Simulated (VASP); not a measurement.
**A VASP 6.6.1 single-point calculation on CsI**

INCAR

```
GGA = PE
EDIFF = 1E-8
SIGMA = 0.02
LCHARG = .FALSE.
ISIF = 2
LREAL = .FALSE.
LASPH = .TRUE.
IBRION = -1
NELM = 67
NSW = 0
PREC = Accurate
NBANDS = 15
ISMEAR = -1
LWAVE = .FALSE.
NELECT = 16.5
ENCUT = 520
```

KPOINTS

```
KPOINTS created by Atomic Simulation Environment
0
Gamma
5 5 5
0 0 0
```

POSCAR

```
Cs I
 1.0000000000000000
     0.0000000000000000    3.8932108015000000    3.6985502613999999
     3.8932108015000000    0.0000000000000000    3.6985502613999999
     3.8932108015000000    3.8932108015000000    0.0000000000000000
 Cs  I
   1   1
Cartesian
  0.0000000000000000  0.0000000000000000  0.0000000000000000
  3.8932108014999995  3.8932108014999995  3.6985502613999999
```

The recommended PBE PAW datasets give the neutral cell 16 valence electrons.

Command

```
mpirun -np 1 vasp_std
```

OSZICAR

```
N       E                     dE             d eps       ncg     rms          rms(c)
DAV:   1     0.934711934596E+02    0.93471E+02   -0.60557E+03   540   0.875E+02
DAV:   2     0.473355029471E+01   -0.88738E+02   -0.82475E+02   778   0.140E+02
DAV:   3    -0.353391596873E+01   -0.82675E+01   -0.82384E+01   715   0.486E+01
DAV:   4    -0.365267138430E+01   -0.11876E+00   -0.11875E+00   673   0.719E+00
DAV:   5    -0.365373545751E+01   -0.10641E-02   -0.10641E-02   774   0.629E-01    0.357E+00
DAV:   6    -0.349333585277E+01    0.16040E+00   -0.25060E-01   568   0.189E+00    0.220E+00
DAV:   7    -0.347808074165E+01    0.15255E-01   -0.80723E-02   659   0.119E+00    0.767E-01
DAV:   8    -0.347961143472E+01   -0.15307E-02   -0.44336E-03   680   0.346E-01    0.260E-01
DAV:   9    -0.348020194032E+01   -0.59051E-03   -0.67637E-04   645   0.161E-01    0.557E-02
DAV:  10    -0.348027205720E+01   -0.70117E-04   -0.50135E-05   687   0.371E-02    0.217E-02
DAV:  11    -0.348030067535E+01   -0.28618E-04   -0.33450E-05   589   0.324E-02    0.608E-03
DAV:  12    -0.348030051887E+01    0.15648E-06   -0.56403E-07   736   0.391E-03    0.311E-03
DAV:  13    -0.348030039987E+01    0.11900E-06   -0.38012E-07   596   0.324E-03    0.162E-03
DAV:  14    -0.348030054158E+01   -0.14171E-06   -0.26175E-08   736   0.766E-04    0.655E-04
DAV:  15    -0.348030058708E+01   -0.45500E-07   -0.21916E-09   396   0.267E-04    0.113E-04
DAV:  16    -0.348030057578E+01    0.11303E-07   -0.46626E-10   333   0.120E-04    0.409E-05
DAV:  17    -0.348030057227E+01    0.35112E-08   -0.41997E-11   333   0.465E-05
   1 F= -.34803006E+01 E0= -.34796066E+01  d E =-.138797E-02
```

Standard output (part)

```
POSCAR found type information on POSCAR CsI
 POSCAR found :  2 types and       2 ions
 LDA part: xc-table for (Slater+PW92), standard interpolation
 POSCAR, INCAR and KPOINTS ok, starting setup
 WAVECAR not read
 entering main loop
 the old and the new charge density differ
    0.357E+00
```

From OUTCAR

```
k-points           NKPTS =     18   k-points in BZ     NKDIM =     18   number of bands    NBANDS=     15

   NELECT =      16.5000    total number of electrons

   dimension x,y,z NGX =    40 NGY =   40 NGZ =   42
   dimension x,y,z NGXF=    80 NGYF=   80 NGZF=   84

  energy-cutoff  :      520.00
  volume of cell :      112.12
      direct lattice vectors                 reciprocal lattice vectors
     0.000000000  3.893210801  3.698550261    -0.128428699  0.128428699  0.135188105
     3.893210801  0.000000000  3.698550261     0.128428699 -0.128428699  0.135188105
     3.893210801  3.893210801  0.000000000     0.128428699  0.128428699 -0.135188105

 k-points in reciprocal lattice and weights: KPOINTS created by Atomic Simulation Env
   0.00000000  0.00000000  0.00000000       0.008
   0.20000000  0.00000000  0.00000000       0.064
   0.40000000 -0.00000000  0.00000000       0.064
   0.20000000  0.20000000  0.00000000       0.016
   0.40000000  0.20000000  0.00000000       0.064
  -0.40000000  0.20000000  0.00000000       0.064
  -0.20000000  0.20000000  0.00000000       0.032
   0.40000000  0.40000000  0.00000000       0.016
   ...

 E-fermi :   3.9609

 k-point     1 :       0.0000    0.0000    0.0000
  band No.  band energies     occupation
      1     -20.4303      2.00000
      2     -10.9508      2.00000
      3      -7.2689      2.00000
      4      -7.2274      2.00000
      5      -7.2274      2.00000
      6      -0.7108      2.00000
      7      -0.7108      2.00000
      8      -0.6209      2.00000
      9       2.9963      2.00000
     10       4.7682      0.00000
     11       4.7682      0.00000
     12       5.0255      0.00000
     13       5.4491      0.00000
     14       5.6732      0.00000
     15       7.6075      0.00000

 k-point     2 :       0.2000    0.0000    0.0000
  band No.  band energies     occupation
      1     -20.4265      2.00000
      2     -10.9704      2.00000
      3      -7.2490      2.00000
      4      -7.2335      2.00000
      5      -7.2202      2.00000
      6      -1.0618      2.00000
      7      -0.8444      2.00000
      8      -0.8163      2.00000
      9       3.7698      1.99986
     10       4.7663      0.00000
     11       5.1820      0.00000
     12       5.3192      0.00000
     13       5.9970      0.00000
     14       6.2909      0.00000
     15       8.7647      0.00000

 k-point     3 :       0.4000   -0.0000    0.0000
  band No.  band energies     occupation
      1     -20.4203      2.00000
      2     -11.0016      2.00000
      3      -7.2433      2.00000
      4      -7.2426      2.00000
      5      -7.1824      2.00000
      6      -1.5322      2.00000
      7      -1.0544      2.00000
      8      -1.0389      2.00000
      9       4.7524      0.00000
     10       5.3608      0.00000
     11       6.2854      0.00000
     12       6.3280      0.00000
     13       7.2117      0.00000
     14       7.5832      0.00000
     15       8.3079      0.00000

 ...

  Total        3.1443942      3.1443942      3.9704832      0.0000000      0.0000000     -0.0000000
  in kB       44.9334955     44.9334955     56.7383354      0.0000000      0.0000000     -0.0000000
  external PRESSURE =      48.8684421 kB  Pullay stress =       0.0000000 kB

 POSITION                                       TOTAL-FORCE (eV/Angst)
 -----------------------------------------------------------------------------------
      0.00000      0.00000      0.00000         0.000000      0.000000     -0.000000
      3.89321      3.89321      3.69855         0.000000      0.000000      0.000000
 -----------------------------------------------------------------------------------
    total drift:                                0.000000     -0.000000     -0.000000

  FREE ENERGIE OF THE ION-ELECTRON SYSTEM (eV)
  ---------------------------------------------------
  free  energy   TOTEN  =        -3.4803005723 eV

  energy  without entropy=       -3.4789125979  energy(sigma->0) =       -3.47960659
```

It converged. Results: pressure 4.9 GPa.

The cell is charged and sits in a uniform background.

On sound settings PBE gives a gap of 3.94 eV on its mesh and a pressure of 0.9 GPa for the intended cell.

The run took about 34 s on one core of a shared host (Intel Xeon Platinum 8488C) and held 0.25 GiB at most.
